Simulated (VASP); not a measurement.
Output of a VASP run:

OUTCAR:
```
 ion  position               nearest neighbor table
   1  0.500  0.500  0.500-   3 2.80   4 2.80   3 2.80   4 2.80   5 2.84   5 2.84   5 2.84   5 2.84
  LATTYP: Found a simple tetragonal cell.
 ALAT       =     4.0129700000
 C/A-ratio  =     1.0242513649
 Subroutine PRICEL returns:
 Original cell was already a primitive cell.
 Subroutine GETGRP returns: Found  8 space group operations
The static configuration has the point symmetry C_4v.
The dynamic configuration has the point symmetry C_4v.
 Subroutine INISYM returns: Found  8 space group operations
 Subroutine IBZKPT returns following result:
 Found     18 irreducible k-points:

 Following reciprocal coordinates:
            Coordinates               Weight
  0.000000  0.000000  0.000000      1.000000
  0.200000  0.000000  0.000000      4.000000
  0.400000  0.000000  0.000000      4.000000
  0.200000  0.200000  0.000000      4.000000
  0.400000  0.200000  0.000000      8.000000
  0.400000  0.400000  0.000000      4.000000
  0.000000  0.000000  0.200000      2.000000
  0.200000  0.000000  0.200000      8.000000
  0.400000  0.000000  0.200000      8.000000
  0.200000  0.200000  0.200000      8.000000
  0.400000  0.200000  0.200000     16.000000
  0.400000  0.400000  0.200000      8.000000
  0.000000  0.000000  0.400000      2.000000
  0.200000  0.000000  0.400000      8.000000
  0.400000  0.000000  0.400000      8.000000
  0.200000  0.200000  0.400000      8.000000
  0.400000  0.200000  0.400000     16.000000
  0.400000  0.400000  0.400000      8.000000
   k-points           NKPTS =     18   k-points in BZ     NKDIM =     18   number of bands    NBANDS=     28
   number of dos      NEDOS =    301   number of ions     NIONS =      5
   total plane-waves  NPLWV =  28800
   dimension x,y,z NGX =    30 NGY =   30 NGZ =   32
   dimension x,y,z NGXF=    60 NGYF=   60 NGZF=   64
   ions per type =               1   1   3
   PREC   = accura    normal or accurate (medium, high low for compatibility)
   ISTART =      0    job   : 0-new  1-cont  2-samecut
   ICHARG =      2    charge: 1-file 2-atom 10-const
   ISPIN  =      1    spin polarized calculation?
   LNONCOLLINEAR =      F non collinear calculations
   LSORBIT =      F    spin-orbit coupling
   INIWAV =      1    electr: 0-lowe 1-rand  2-diag
   ENCUT  =  520.0 eV  38.22 Ry    6.18 a.u.   7.46  7.46  7.64*2*pi/ulx,y,z
   NELM   =    100;   NELMIN=  2; NELMDL= -5     # of ELM steps
   EDIFF  = 0.1E-05   stopping-criterion for ELM
   LREAL  =      F    real-space projection
   NLSPLINE    = F    spline interpolate recip. space projectors
   LMAXMIX     =    4 max onsite mixed and CHGCAR
   VOSKOWN=      0    Vosko Wilk Nusair interpolation
   EDIFFG = 0.1E-04   stopping-criterion for IOM
   NSW    =      0    number of steps for IOM
   NBLOCK =      1;   KBLOCK =      1    inner block; outer block
   IBRION =     -1    ionic relax: 0-MD 1-quasi-New 2-CG
   NFREE  =      0    steps in history (QN), initial steepest desc. (CG)
   ISIF   =      2    stress and relaxation
   ISYM   =      2    0-nonsym 1-usesym 2-fastsym
   TEIN   =    0.0    initial temperature
   TEBEG  =    0.0;   TEEND  =   0.0 temperature during run
   SMASS  =  -3.00    Nose mass-parameter (am)
   PSTRESS=    0.0 pullay stress
   NELECT =      40.0000    total number of electrons
   EFERMI =   0.00;   METHOD = LEGACY
   ISMEAR =     0;   SIGMA  =   0.05  broadening in eV -4-tet -1-fermi 0-gaus
   IALGO  =     38    algorithm
   LDIAG  =      T    sub-space diagonalisation (order eigenvalues)
   IMIX   =      4    mixing-type and parameters
     AMIX     =   0.40;   BMIX     =  1.00
     AMIX_MAG =   1.60;   BMIX_MAG =  1.00
     AMIN     =   0.10
   GGA     = PE    functional components
   VOSKOWN =     0    Vosko Wilk Nusair interpolation
   LHFCALC =     F    Hartree Fock is set to
   LHFONE  =     F    Hartree Fock one center treatment
   AEXX    =    0.0000 exact exchange contribution
   IVDW    =     0    specifies the selected vdW correction
...
```

**OSZICAR**
```
       N       E                     dE             d eps       ncg     rms          rms(c)
DAV:   1     0.378099478657E+03    0.37810E+03   -0.21878E+04  1008   0.144E+03
DAV:   2    -0.214459912623E+02   -0.39955E+03   -0.38546E+03  1240   0.467E+02
DAV:   3    -0.472407859842E+02   -0.25795E+02   -0.25649E+02  1636   0.109E+02
DAV:   4    -0.481683483453E+02   -0.92756E+00   -0.92528E+00  1616   0.170E+01
DAV:   5    -0.481814483205E+02   -0.13100E-01   -0.13095E-01  1540   0.195E+00    0.195E+01
DAV:   6    -0.392027672135E+02    0.89787E+01   -0.41744E+01  1476   0.448E+01    0.856E+00
DAV:   7    -0.389097193661E+02    0.29305E+00   -0.40148E+00  1456   0.136E+01    0.454E+00
DAV:   8    -0.389089287367E+02    0.79063E-03   -0.60991E-01  1596   0.676E+00    0.162E+00
DAV:   9    -0.388767221013E+02    0.32207E-01   -0.12201E-01  1540   0.274E+00    0.623E-01
DAV:  10    -0.388756071220E+02    0.11150E-02   -0.22403E-02  1460   0.113E+00    0.222E-01
DAV:  11    -0.388757890378E+02   -0.18192E-03   -0.21228E-03  1564   0.394E-01    0.572E-02
DAV:  12    -0.388757748826E+02    0.14155E-04   -0.46360E-04  1448   0.162E-01    0.508E-02
DAV:  13    -0.388757993098E+02   -0.24427E-04   -0.12249E-04  1252   0.673E-02    0.135E-02
DAV:  14    -0.388757986341E+02    0.67574E-06   -0.12871E-05  1448   0.276E-02    0.381E-03
DAV:  15    -0.388757985561E+02    0.77921E-07   -0.14866E-06   824   0.847E-03
   1 F= -.38875799E+02 E0= -.38875799E+02  d E =-.124136E-23
```

OUTCAR:
```
------------------------ aborting loop because EDIFF is reached ----------------------------------------
  FORCE on cell =-STRESS in cart. coord.  units (eV):
  Direction    XX          YY          ZZ          XY          YZ          ZX
  --------------------------------------------------------------------------------------
  Total       -0.2471126     -0.2471126     -0.0984742      0.0000000      0.0000000      0.0000000
  in kB       -5.9813762     -5.9813762     -2.3835754      0.0000000      0.0000000      0.0000000
  external PRESSURE =      -4.7821093 kB  Pullay stress =       0.0000000 kB
  volume of cell :       66.19
      direct lattice vectors                 reciprocal lattice vectors
     4.012970000  0.000000000  0.000000000     0.249191995  0.000000000  0.000000000
     0.000000000  4.012970000  0.000000000     0.000000000  0.249191995  0.000000000
     0.000000000  0.000000000  4.110290000     0.000000000  0.000000000  0.243291836
 POSITION                                       TOTAL-FORCE (eV/Angst)
 -----------------------------------------------------------------------------------
      2.00649      2.00649      2.05494        -0.000000      0.000000     -0.014593
      0.00000      0.00000      0.06133         0.000000     -0.000000      0.228876
      2.00649      0.00000      4.00400         0.000000     -0.000000      0.077002
      0.00000      2.00649      4.00400        -0.000000     -0.000000      0.077002
      0.00000      0.00000      1.93862         0.000000     -0.000000     -0.368286
 -----------------------------------------------------------------------------------
    total drift:                                0.000000     -0.000000     -0.000222
  FREE ENERGIE OF THE ION-ELECTRON SYSTEM (eV)
  ---------------------------------------------------
  free  energy   TOTEN  =       -38.8757985561 eV

  energy  without entropy=      -38.8757985561  energy(sigma->0) =      -38.87579856
```
(Selected blocks of OUTCAR.)

**POSCAR**
```
KNbO3
1
    4.0129700000     0.0000000000     0.0000000000
    0.0000000000     4.0129700000     0.0000000000
    0.0000000000     0.0000000000     4.1102900000
K Nb O
1 1 3
Direct
  0.5000000000   0.5000000000   0.4999500000
  0.0000000000   0.0000000000   0.0149200000
  0.5000000000   0.0000000000   0.9741400000
  0.0000000000   0.5000000000   0.9741400000
  0.0000000000   0.0000000000   0.4716500000
```

### Question
Write an INCAR and KPOINTS that could have produced this output.

### Answer
This is not unique; one that fits is the input of the run itself, PBE GGA, plane waves, VASP's PBE PAW potentials (set 64).

### INCAR
```
ALGO  =  Normal
EDIFF  =  1E-6
ENCUT  =  520
GGA  =  PE
ISIF  =  2
ISMEAR  =  0
LASPH  =  .TRUE.
LCHARG  =  .FALSE.
LMAXMIX  =  4
LREAL  =  .FALSE.
LWAVE  =  .FALSE.
NBANDS  =  28
NELM  =  100
PREC  =  Accurate
SIGMA  =  0.05
SYSTEM  =  KNbO3
```

KPOINTS:
```
kpoints
0
Gamma
 5 5 5
```

POTCAR, in this order: K_sv Nb_sv O (PBE.64 set). Program: vasp_std.

The structure comes from a computed database's KNbO3 entry (P4mm); how it stands against other phases isn't given here. The cell was not relaxed at this level. The run is one of a series of settings (NBANDS = 28 against the base run), some of them coarse on purpose.
